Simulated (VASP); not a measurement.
AlSb (zinc blende): the cohesive energy from VASP (plane waves, PAW) at several levels of theory. Atoms are spin-polarised in a large box without symmetry, with the spin fixed by Hund's rule, and may not be in the lowest state of each functional; no zero-point energy is added. Spin-orbit coupling is left out, which shifts such energies by up to tenths of an eV for the heavy elements here.

| level | cohesive energy (eV/atom) |
|---|---|
| LDA | 4.02 |
| PBE | 3.23 |
| RPBE | 2.89 |
| PBE-D3(BJ) | 3.55 |
| SCAN | 3.42 |
| r2SCAN | 3.33 |

The cell of the LDA run:

```yaml
crystal:
  lattice:
    - [0.00000, 3.06041, 3.06041]
    - [3.06041, 0.00000, 3.06041]
    - [3.06041, 3.06041, 0.00000]
  atoms:
    - { symbol: Al, position: [0.00000, 0.00000, 0.00000] }
    - { symbol: Sb, position: [0.25000, 0.25000, 0.25000] }
```

Only levels that ran to the end are used. Left out are those held back, those with too coarse a band path, GW runs whose mesh misses a band edge, hybrids' fits of cells that aren't cubic and levels without matching references; a question may draw on a part of the rest.
